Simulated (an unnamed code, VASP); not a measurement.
## Cross-check of MoS2 (2H-MoS2 3 layers, 2H (AA')) between VASP and the unnamed code

One calculation is typed for both programs; each brings its own data sets. How far apart do they land? The cell is taken from a series of runs on this material, whose earlier steps may have relaxed, scaled, displaced or heated it; both programs get it as it stands.

Calculated with the unnamed code; plane waves, with VASP 6.6.1 beside it; PBE with D3(BJ).

## (1) Starting point

The cell holds 9 atoms: 6 S and 3 Mo. Its edges and angles: a = 3.151 Å, b = 3.151 Å, c = 33.245 Å, α = 90.0°, β = 90.0°, γ = 120.0°. Vacuum lies along c.

Coordinates:

```xyz
9
Lattice="3.1510 0.0000 0.0000 -1.5755 2.7288 0.0000 0.0000 0.0000 33.2451" Properties=species:S:1:pos:R:3
S     0.0000    1.8192    9.0000
S     0.0000    1.8192   12.1338
S     0.0000    0.0000   15.0573
S     0.0000    0.0000   18.1879
S     0.0000    1.8192   21.1113
S     0.0000    1.8192   24.2451
Mo    0.0000    0.0000   10.5678
Mo    0.0000    1.8192   16.6226
Mo    0.0000    0.0000   22.6774
```

## (2) VASP: single point, PBE with D3(BJ)

With cell and atoms fixed, the geometry can't cause a difference; cores, projectors, grids and the points listed under the comparison can.

Lines of VASP's logs that name or quote its potential files are left out.

INCAR

```
SYSTEM = MoS2
PREC = Accurate
ENCUT = 400
EDIFF = 1E-06
NELM = 120
ISMEAR = -1
SIGMA = 0.02585
LREAL = .FALSE.
ALGO = Normal
GGA = PE
IVDW = 12
NBANDS = 48
LASPH = .TRUE.
LORBIT = 11
LWAVE = .FALSE.
LCHARG = .FALSE.
ISIF = 2
LDIPOL = .TRUE.
IDIPOL = 3
DIPOL = 0.5 0.5 0.5
LVHAR = .TRUE.
GGA_COMPAT = .FALSE.
EFERMI = MIDGAP
NELMDL = -8
KPAR = 2
```

POSCAR

```
MoS2
1.0
    3.1509790922      0.0000000000      0.0000000000
   -1.5754895461      2.7288279406      0.0000000000
    0.0000000000      0.0000000000     33.2451497810
S Mo
6 3
Direct
    0.3333333333      0.6666666667      0.2707161814
    0.3333333333      0.6666666667      0.3649800348
    0.0000000000      0.0000000000      0.4529159806
    0.0000000000      0.0000000000      0.5470840194
    0.3333333333      0.6666666667      0.6350199652
    0.3333333333      0.6666666667      0.7292838186
    0.0000000000      0.0000000000      0.3178737609
    0.3333333333      0.6666666667      0.5000000000
    0.0000000000      0.0000000000      0.6821262391
```

KPOINTS

```
Automatic mesh
0
Gamma
18 18 1
0 0 0
```

The projector-augmented-wave data sets are S and Mo_sv (PBE family, release 64).

On the command line:

```console
mpirun -np 2 vasp_std
```

Numbers of over 12 decimals in the logs are rounded to 6 here.

Output:

```text
[banner, memory and clock lines left out]
running    2 mpi-ranks, on    1 nodes
 distrk:  each k-point on    1 cores,    2 groups
 distr:  one band on    1 cores,    1 groups

 POSCAR found type information on POSCAR S Mo
 POSCAR found :  2 types and       9 ions
 LDA part: xc-table for (Slater+PW92), standard interpolation
 POSCAR, INCAR and KPOINTS ok, starting setup
 FFT: planning ... GRIDC
 FFT: planning ... GRID_SOFT
 FFT: planning ... GRID
 WAVECAR not read
 entering main loop
       N       E                     dE             d eps       ncg     rms          rms(c)
DAV:   1     0.564400468152E+03    0.56440E+03   -0.38400E+04  4592   0.117E+03
DAV:   2    -0.285828925127E+02   -0.59298E+03   -0.57446E+03  4328   0.316E+02
DAV:   3    -0.681528855712E+02   -0.39570E+02   -0.38790E+02  4360   0.728E+01
DAV:   4    -0.697060462148E+02   -0.15532E+01   -0.15453E+01  4768   0.137E+01
DAV:   5    -0.697451875893E+02   -0.39141E-01   -0.39104E-01  4608   0.219E+00
DAV:   6    -0.697466758551E+02   -0.14883E-02   -0.14878E-02  5080   0.392E-01
DAV:   7    -0.697467122973E+02   -0.36442E-04   -0.36436E-04  4648   0.547E-02
DAV:   8    -0.697467139051E+02   -0.16078E-05   -0.16079E-05  4304   0.101E-02    0.424E+01
DAV:   9    -0.665251124756E+02    0.32216E+01   -0.28578E+01  3856   0.244E+01    0.163E+01
DAV:  10    -0.660480277675E+02    0.47708E+00   -0.13408E+01  3920   0.165E+01    0.103E+01
DAV:  11    -0.653805511321E+02    0.66748E+00   -0.26800E+00  4144   0.776E+00    0.358E+00
DAV:  12    -0.654102774315E+02   -0.29726E-01   -0.27507E-01  4608   0.202E+00    0.193E+00
DAV:  13    -0.653845577036E+02    0.25720E-01   -0.10887E-01  4136   0.161E+00    0.496E-01
DAV:  14    -0.653844834094E+02    0.74294E-04   -0.69165E-03  4952   0.363E-01    0.277E-01
[...]
DAV:  19    -0.653841304038E+02   -0.12691E-03   -0.29228E-05  3976   0.169E-02    0.202E-02
DAV:  20    -0.653842083314E+02   -0.77928E-04   -0.12188E-05  3888   0.135E-02    0.123E-02
DAV:  21    -0.653842501920E+02   -0.41861E-04   -0.34289E-06  3856   0.538E-03    0.994E-03
DAV:  22    -0.653842855473E+02   -0.35355E-04   -0.71752E-07  2760   0.281E-03    0.603E-03
DAV:  23    -0.653843356515E+02   -0.50104E-04   -0.24338E-06  2936   0.408E-03    0.154E-03
DAV:  24    -0.653843412035E+02   -0.55520E-05   -0.11486E-07  2440   0.141E-03    0.114E-03
DAV:  25    -0.653843499846E+02   -0.87811E-05   -0.31784E-07  2576   0.112E-03    0.594E-04
DAV:  26    -0.653843505291E+02   -0.54449E-06   -0.18249E-08  2224   0.476E-04
   1 F= -.68946795E+02 E0= -.68946795E+02  d E =-.607523E-10
```

From OUTCAR (step 2):

```text
ion  position               nearest neighbor table
   1  0.333  0.667  0.271-   7 2.40   7 2.40   7 2.40
   2  0.333  0.667  0.365-   7 2.40   7 2.40   7 2.40
   3  0.000  0.000  0.453-   8 2.40   8 2.40   8 2.40
   4  0.000  0.000  0.547-   8 2.40   8 2.40   8 2.40
   5  0.333  0.667  0.635-   9 2.40   9 2.40   9 2.40
   6  0.333  0.667  0.729-   9 2.40   9 2.40   9 2.40
   7  0.000  0.000  0.318-   2 2.40   2 2.40   2 2.40   1 2.40   1 2.40   1 2.40
   8  0.333  0.667  0.500-   3 2.40   4 2.40   3 2.40   4 2.40   3 2.40   4 2.40
   9  0.000  0.000  0.682-   5 2.40   5 2.40   5 2.40   6 2.40   6 2.40   6 2.40

  LATTYP: Found a hexagonal cell.
 ALAT       =     3.1509790922
 C/A-ratio  =    10.5507363928

 Subroutine GETGRP returns: Found 12 space group operations
 (whereof 12 operations were pure point group operations)

The static configuration has the point symmetry D_3h.

 Found     37 irreducible k-points:

   k-points           NKPTS =     37   k-points in BZ     NKDIM =     37   number of bands    NBANDS=     48

   dimension x,y,z NGX =    24 NGY =   24 NGZ =  224
   dimension x,y,z NGXF=    48 NGYF=   48 NGZF=  448

   ENCUT  =  400.0 eV  29.40 Ry    5.42 a.u.   5.14  5.14 54.21*2*pi/ulx,y,z

   NELECT =      78.0000    total number of electrons

 k-points in reciprocal lattice and weights: Automatic mesh
   0.00000000  0.00000000  0.00000000       0.003
   0.05555556  0.00000000  0.00000000       0.019
   0.11111111  0.00000000  0.00000000       0.019
   0.16666667  0.00000000  0.00000000       0.019
   0.22222222  0.00000000  0.00000000       0.019
   0.27777778  0.00000000  0.00000000       0.019
   0.33333333  0.00000000  0.00000000       0.019
   0.38888889  0.00000000  0.00000000       0.019
   0.44444444  0.00000000  0.00000000       0.019
[...]
0.33333333  0.27777778  0.00000000       0.037
   0.33333333  0.33333333  0.00000000       0.006

 dipolmoment           0.000000      0.000000      0.000000 electrons x Angstroem

 average (electrostatic) potential at core
       1 -90.0304       2 -90.0511       3 -90.0581       4 -90.0581       5 -90.0511
       6 -90.0304       7 -80.2980       8 -80.2992       9 -80.2980

 E-fermi :   2.3431

 k-point     1 :       0.0000    0.0000    0.0000
  band No.  band energies     occupation
    ...
     35      -0.1810      2.00000
     36       0.2142      2.00000
     37       0.9070      2.00000
     38       1.5355      2.00000
     39       1.8638      2.00000
     40       4.0631      0.00000
     41       4.0631      0.00000
     42       4.0832      0.00000
     43       4.0832      0.00000
     44       4.0995      0.00000
    ...

 k-point     2 :       0.0556    0.0000    0.0000
  band No.  band energies     occupation
    ...
     35      -0.0495      2.00000
     36       0.3772      2.00000
     37       0.9081      2.00000
     38       1.4969      2.00000
     39       1.7804      2.00000
     40       4.0130      0.00000
     41       4.0256      0.00000
     42       4.0310      0.00000
     43       4.1325      0.00000
     44       4.1361      0.00000
    ...

 k-point     3 :       0.1111    0.0000    0.0000
  band No.  band energies     occupation
    ...
     35       0.1015      2.00000
     36       0.5176      2.00000
     37       0.8886      2.00000
     38       1.3458      2.00000
     39       1.5240      2.00000
     40       3.8590      0.00000
     41       3.8825      0.00000
     42       3.8981      0.00000
     43       3.9031      0.00000
     44       4.0174      0.00000
    ...

 Edisp (eV)   -3.56244

  Total      -0.38836    -0.38836    -0.44359     0.00000     0.00000     0.00000
  in kB      -2.17666    -2.17666    -2.48621     0.00000     0.00000     0.00000
  external pressure =       -2.28 kB  Pullay stress =        0.00 kB

  energy-cutoff  :      400.00
  volume of cell :      285.86
      direct lattice vectors                 reciprocal lattice vectors
     3.150979092  0.000000000  0.000000000     0.317361674  0.183228848  0.000000000
    -1.575489546  2.728827941  0.000000000     0.000000000  0.366457696  0.000000000
     0.000000000  0.000000000 33.245149781     0.000000000  0.000000000  0.030079576

 POSITION                                       TOTAL-FORCE (eV/Angst)
 -----------------------------------------------------------------------------------
     -0.00000      1.81922      9.00000         0.000000     -0.000000      0.008166
     -0.00000      1.81922     12.13382         0.000000      0.000000     -0.007084
      0.00000      0.00000     15.05726         0.000000     -0.000000      0.007514
      0.00000      0.00000     18.18789         0.000000     -0.000000     -0.007514
     -0.00000      1.81922     21.11133         0.000000      0.000000      0.007084
     -0.00000      1.81922     24.24515         0.000000     -0.000000     -0.008166
      0.00000      0.00000     10.56776         0.000000      0.000000     -0.002103
     -0.00000      1.81922     16.62257        -0.000000     -0.000000      0.000000
      0.00000      0.00000     22.67739         0.000000      0.000000      0.002103
 -----------------------------------------------------------------------------------
    total drift:                                0.000000     -0.000000     -0.000000

  FREE ENERGIE OF THE ION-ELECTRON SYSTEM (eV)
  ---------------------------------------------------
  free  energy   TOTEN  =       -68.9467952894 eV

  energy  without entropy=      -68.9467952894  energy(sigma->0) =      -68.94679529

 vacuum level on the upper side and lower side of the slab         7.154         7.154

 total charge
# of ion       s       p       d       tot
------------------------------------------
    1        1.364   2.342   0.000   3.706
    2        1.366   2.342   0.000   3.708
    3        1.366   2.342   0.000   3.707
    4        1.366   2.342   0.000   3.707
    5        1.366   2.342   0.000   3.708
    6        1.364   2.342   0.000   3.706
    7        2.293   6.226   3.960  12.479
    8        2.294   6.226   3.963  12.483
    9        2.293   6.226   3.960  12.479
--------------------------------------------------
tot         15.071  32.728  11.883  59.682

[... 3 further parts left out ...]
```

## (3) the unnamed code: single point, PBE with D3(BJ)

The unnamed code runs on its default PAW (the set named soft_2) files.

The same cell, functional, mesh and smearing now go to the unnamed code, which takes its cutoff from its data sets.

input.yaml

```yaml
crystal:
  lattice:
    - [3.1509790922, 0.0, 0.0]
    - [-1.5754895461, 2.7288279406, 0.0]
    - [0.0, 0.0, 33.245149781]
  atoms:
    - { symbol: S, position: [0.3333333333, 0.6666666667, 0.2707161814] }
    - { symbol: Mo, position: [0.0, 0.0, 0.3178737609] }
    - { symbol: S, position: [0.3333333333, 0.6666666667, 0.3649800348] }
    - { symbol: S, position: [0.0, 0.0, 0.4529159806] }
    - { symbol: Mo, position: [0.3333333333, 0.6666666667, 0.5] }
    - { symbol: S, position: [0.0, 0.0, 0.5470840194] }
    - { symbol: S, position: [0.3333333333, 0.6666666667, 0.6350199652] }
    - { symbol: Mo, position: [0.0, 0.0, 0.6821262391] }
    - { symbol: S, position: [0.3333333333, 0.6666666667, 0.7292838186] }
kpoints:
  mp_grid: { grid: [18, 18, 1] }
  band_path:
    path: [[0, 0, 0], [0.5, 0, 0], [0.33333333, 0.33333333, 0], [0, 0, 0]]
    npoints: 16
hamiltonian:
  xc: pbe
  dispersion: d3bj
scf:
  occupations: { method: fermi_dirac, width: 0.02585 }
  convergence: { dr2_threshold: 1.0e-10 }
efield:
  axis: 3
  dipole_correction: true
  ramp_position: 0.97
  ramp_width: 0.06
  amplitude: 0
output:
  dos: { projected: true, e_range: [-6, 5] }
  write_potential: true
  write_density: true
  volumetric_format: npy
  elf: true
```

On the command line:

```console
dft run input.yaml --threads 4 --pin off --max-ram 8192MiB --backend cpu --events-out ev --progress --plain --runs-dir out
```

Output:

```text
Engine: dft, x86_64-unknown-linux-gnu
Pseudopotentials: kind: paw
Pseudopotential: S, paw, valence charge 6, recommended cutoff 420 eV (normal), S.paw
Pseudopotential: Mo, paw, valence charge 14, recommended cutoff 420 eV (normal), Mo.paw
Functional definition: PBE
  parameter kappa = 0.804
  parameter beta = 0.066725
  exchange = pbe_x(kappa = kappa, mu = beta*pi^2/3)
  correlation = pbe_c(beta = beta)
Crystal: 9 atoms, lattice volume = 285.858 Å³
Basis set: ecut = 420 eV, 5547 PW (Γ)
Bands: 48, of which v1, the nominal top of the filled ones, is band 39 counted from 1 (38 counted from 0)
Symmetry: 6 space group operations
k-points: 37 of 324 (time reversal used)
Non-local potential: S, projectors of the file, l = 0: 2, l = 1: 2, l = 2: 2
Non-local potential: Mo, projectors of the file, l = 0: 3, l = 1: 2, l = 2: 2, l = 3: 1
PAW form: soft (Blöchl's): semilocal exchange-correlation on the pseudo side does not see the compensation charge
PAW one-centre angular grid: S, 110 points (default); XC on 64 Gauss nodes
PAW one-centre angular grid: Mo, 590 points (default); XC on 64 Gauss nodes
Initial density: superposition of atomic densities (neutral atoms: chi_scale 0, normalization atom), corrected by the library's trained network
Initial wavefunctions: pseudopotential atomic-orbital guess
Functional: x = pbe(κ = 0.804, μ = 0.219515), c = pbe(β = 0.066725)
SCF iter   1: F=—  HF=-20291.836778 eV  |F-HF|=—  |Δ(HF+E_count)|=         —  Δρ=4.40e-3  dr2=1.13e-1  ethr=1.77e-3  p=0.000 e·Å  D=2.41e-13 V/Å  ΔV_dip=-0.00 eV  dr2_dipole=4.84e-8  V_vac-E_F(+/−)=4.73/4.73 eV  ⟨swp⟩=10.1  Hψ=9015  notcnv=0
efield: sawtooth ramp at fractional position 0.9700 (set: `efield.ramp_position`, or a place that a band, a saddle search or an elastic batch's reference lends), width 0.0600; the density the first Hamiltonian is built on has a dipole p = 0.000 e·Å; the dipole correction subtracts the counter field D = 2.41e-13 V/Å, which shifts the + side's vacuum level by -0.00 eV against the − side's; the planar-averaged density in the ramp window peaks in size at 1.9e-5 e/Å³
preconditioner: auto → Resta (q_TF=auto, 2.197 Å⁻¹)  ε∞=5.3  [insulator: Δε(μ)=0.962 eV  Ē_g=7.802 eV  σ=0.026 eV  W_gap=1.00  n_scr=22 (ndim 8)  ℏωp=16.1 eV  f_vac=0.445  D(μ)=0.00/eV (n_scr^D=0)  ε∞_Penn≈5.3  vacuum switching on, ρ_ref=4.4e-3 e/Å³]
SCF iter   2: F=—  HF=-20291.842662 eV  |F-HF|=—  |Δ(HF+E_count)|=   5.88e-3  Δρ=2.57e-3  dr2=2.05e-2  ethr=1.45e-4  p=-0.000 e·Å  D=-2.41e-5 V/Å  ΔV_dip=0.00 eV  dr2_dipole=4.46e-8  V_vac-E_F(+/−)=4.93/4.93 eV  ⟨swp⟩=3.2  Hψ=2902  notcnv=0  defer=94
SCF iter   3: F=—  HF=-20291.845090 eV  |F-HF|=—  |Δ(HF+E_count)|=   2.43e-3  Δρ=1.56e-3  dr2=2.52e-3  ethr=2.63e-5  p=-0.000 e·Å  D=-6.18e-6 V/Å  ΔV_dip=0.00 eV  dr2_dipole=9.08e-12  V_vac-E_F(+/−)=4.84/4.84 eV  ⟨swp⟩=2.2  Hψ=2540  notcnv=0  defer=94
SCF iter   4: F=—  HF=-20291.848374 eV  |F-HF|=—  |Δ(HF+E_count)|=   3.28e-3  Δρ=3.40e-4  dr2=3.11e-4  ethr=3.24e-6  p=-0.000 e·Å  D=-3.57e-6 V/Å  ΔV_dip=0.00 eV  dr2_dipole=7.58e-9  V_vac-E_F(+/−)=4.83/4.83 eV  ⟨swp⟩=2.1  Hψ=2711  notcnv=0  defer=94
SCF iter   5: F=—  HF=-20291.848465 eV  |F-HF|=—  |Δ(HF+E_count)|=   9.13e-5  Δρ=7.84e-5  dr2=2.59e-5  ethr=3.98e-7  p=0.000 e·Å  D=4.13e-6 V/Å  ΔV_dip=-0.00 eV  dr2_dipole=1.19e-9  V_vac-E_F(+/−)=4.83/4.83 eV  ⟨swp⟩=2.6  Hψ=3148  notcnv=0  defer=94
SCF iter   6: F=—  HF=-20291.848469 eV  |F-HF|=—  |Δ(HF+E_count)|=   3.80e-6  Δρ=2.50e-5  dr2=3.38e-6  ethr=3.32e-8  p=0.000 e·Å  D=5.58e-7 V/Å  ΔV_dip=-0.00 eV  dr2_dipole=1.03e-12  V_vac-E_F(+/−)=4.83/4.83 eV  ⟨swp⟩=2.6  Hψ=2949  notcnv=0  defer=94
SCF iter   7: F=—  HF=-20291.848222 eV  |F-HF|=—  |Δ(HF+E_count)|=   2.47e-4  Δρ=8.25e-6  dr2=4.95e-7  ethr=4.34e-9  p=0.000 e·Å  D=2.72e-7 V/Å  ΔV_dip=-0.00 eV  dr2_dipole=2.26e-11  V_vac-E_F(+/−)=4.83/4.83 eV  ⟨swp⟩=2.1  Hψ=2623  notcnv=0  defer=94
SCF iter   8: F=—  HF=-20291.848222 eV  |F-HF|=—  |Δ(HF+E_count)|=   4.92e-8  Δρ=9.33e-6  dr2=6.08e-7  ethr=6.34e-10  p=-0.000 e·Å  D=-8.08e-7 V/Å  ΔV_dip=0.00 eV  dr2_dipole=1.66e-10  V_vac-E_F(+/−)=4.83/4.83 eV  ⟨swp⟩=2.2  Hψ=2775  notcnv=0  defer=94
SCF iter   9: F=—  HF=-20291.848222 eV  |F-HF|=—  |Δ(HF+E_count)|=   8.93e-8  Δρ=1.89e-6  dr2=1.69e-8  ethr=6.34e-10  p=0.000 e·Å  D=1.06e-7 V/Å  ΔV_dip=-0.00 eV  dr2_dipole=3.00e-18  V_vac-E_F(+/−)=4.82/4.82 eV  ⟨swp⟩=2.0  Hψ=2351  notcnv=0  defer=94
SCF iter  10: F=—  HF=-20291.848222 eV  |F-HF|=—  |Δ(HF+E_count)|=   2.20e-9  Δρ=3.89e-7  dr2=1.63e-9  ethr=2.17e-11  p=0.000 e·Å  D=2.97e-7 V/Å  ΔV_dip=-0.00 eV  dr2_dipole=1.01e-11  V_vac-E_F(+/−)=4.82/4.82 eV  ⟨swp⟩=2.4  Hψ=2770  notcnv=0  defer=94
SCF iter  11: F=—  HF=-20291.848222 eV  |F-HF|=—  |Δ(HF+E_count)|=  6.91e-11  Δρ=2.88e-7  dr2=1.65e-9  ethr=2.09e-12  p=-0.000 e·Å  D=-4.40e-7 V/Å  ΔV_dip=0.00 eV  dr2_dipole=3.88e-11  V_vac-E_F(+/−)=4.82/4.82 eV  ⟨swp⟩=2.0  Hψ=2448  notcnv=0  defer=94
SCF iter  12: F=-20291.848222 eV  HF=-20291.848222 eV  |F-HF|=5.82e-11  |Δ(HF+E_count)|=  9.46e-11  Δρ=7.55e-8  dr2=5.88e-11  ethr=1.00e-12  p=0.000 e·Å  D=1.37e-7 V/Å  ΔV_dip=-0.00 eV  dr2_dipole=3.45e-12  V_vac-E_F(+/−)=4.82/4.82 eV  ⟨swp⟩=8.1  Hψ=6243  notcnv=0
SCF 1 converged in 12 iterations: F = -20291.848222 eV  dr2 = 5.88e-11
  greatest PAW one-centre occupation: 0.998 electrons in one spin orbital (limit 2), on the Mo atom at site 4 (counted from 0), in its partial waves of l = 0
NSCF: frozen V_eff on 49 k-points
efield: sawtooth ramp at fractional position 0.9700 (kept from the solve that this one continues, or follows in the run), width 0.0600; the density the first Hamiltonian is built on has a dipole p = 0.000 e·Å; the dipole correction subtracts the counter field D = 1.37e-7 V/Å, which shifts the + side's vacuum level by -0.00 eV against the − side's; the planar-averaged density in the ramp window peaks in size at 5.3e-7 e/Å³
WARN: The output density's exchange-correlation potential varies sharply where the density is thin. Do not read a vacuum level from v_tot or v_xc, or from such a field of the output density. On a cell that repeats whose density bears no net charge and no dipole along the vacuum's axis use v_es (v_loc + v_h of the components); under efield.dipole_correction with no amplitude use v_es + v_field, which holds any externa [...]
SCF converged after 12 iterations
Free energy (F): -20291.848222 eV
Harris-Foulkes:  -20291.848222 eV  (|F-HF|=5.82e-11)
Internal energy: -20291.848222 eV  (E = F + TS)
E sigma→0 (E₀):  -20291.848222 eV
Fermi energy:    4.254657 eV
Dipole field:    D = -0.000002 V/Å  (p = -0.000003 e·Å, saw-weighted, corrected)
Work function:   Φ+ = 4.8246 eV   Φ− = 4.8245 eV
Levels:          The Fermi level and band energies are counted from a zero that moves with the ramp; work functions are not
--- Per-component energies (eV) ---
  E_band       = -1020.958783
  E_kinetic    = 1970.650204
  E_local      = -84199.370973  (includes V_loc(G=0)·N_el)
  E_nonlocal   = 597.684023
  E_hartree    = 41143.372900
  E_xc         = -1136.575056
  E_vxc        = -1216.457603  (∫ρ·V_xc dr)
  E_paw        = -13204.738145  (= ΣΔE_a)
  E_vpaw       = -460.208745  (= ΣTr[D̂ρ^β])
  E_aug_tail   = 0.000120  (compensation charges beyond the density's cutoff)
  E_efield     = 0.000000  (sawtooth field / dipole correction)
  E_vefield    = 0.000000  (∫n·V_field dr)
  E_ewald      = 34540.691625
  E_disp       = -3.562920  (pairwise vdW)
  E_smearing   = -0.000000  (= −TS)
  E_closure    = -0.000000  (closes the sum)
  Σ components = -20291.848222   (vs F -20291.848222, Δ=0.00e0)
--- Band table (eV; the first three rows and the last of 37) ---
  k-point 0: bands = [... 35 lower, 2.1229, 2.8116, 3.4467, 3.7770, 5.9637, 5.9637, 5.9839, 5.9839, ... 5 higher]
  k-point 1: bands = [... 35 lower, 2.2849, 2.8130, 3.4086, 3.6937, 5.9122, 5.9251, 5.9305, 6.0332, ... 5 higher]
  k-point 2: bands = [... 35 lower, 2.4269, 2.7940, 3.2582, 3.4369, 5.7600, 5.7820, 5.7959, 5.8010, ... 5 higher]
  k-point 36: bands = [... 35 lower, 1.0705, 3.0695, 3.1443, 3.2117, 4.9324, 4.9427, 4.9437, 5.7383, ... 5 higher]
```

Wall time 58 s (4 threads of Intel Xeon at 2.50GHz (Skylake/Cascade Lake), shared host); peak memory 1 GiB.

## (4) Comparison

Known differences besides the potentials themselves: the cutoff is 420 eV in the unnamed code and 400 eV in VASP. Total energies have different zeros and are not compared.

The two programs side by side:

| quantity | unnamed code | VASP | difference |
| --- | --- | --- | --- |
| gap on the k mesh (eV) | 1.007 | 1.022 | -0.015 |

A gap on the mesh is an upper bound, since the band edges may lie between its points. Where the cell holds vacuum, a pressure given here is an average over it and none of the material.

## (5) What came out

```yaml
difference_in_gap_on_the_k_mesh_single_point_pbe_with_d3_bj: -0.015 eV
```

**Reading.** The difference in gap on the k mesh is -0.015 eV (single point, PBE with D3(BJ)), within the 0.08 eV picked in this series as the mark of a large difference. Such differences can come from data sets, numerical settings and the points named under the comparisons, not from the functional's error against experiment.

[Lines on the potential files, build, host, timing and source positions are cut from VASP's logs without a mark.]

[Logs are printed without paths, hosts, clocks, repeated set-up lines and the standing remarks that a program may print on its own settings, such as how far it seeks lower states.]

[Hosts, paths, dates, database ids (printed as entryN), source tags and the programs' standing remarks are cut or masked in the printed files.]

[VASP runs that did not converge can be left out without a line of their own.]
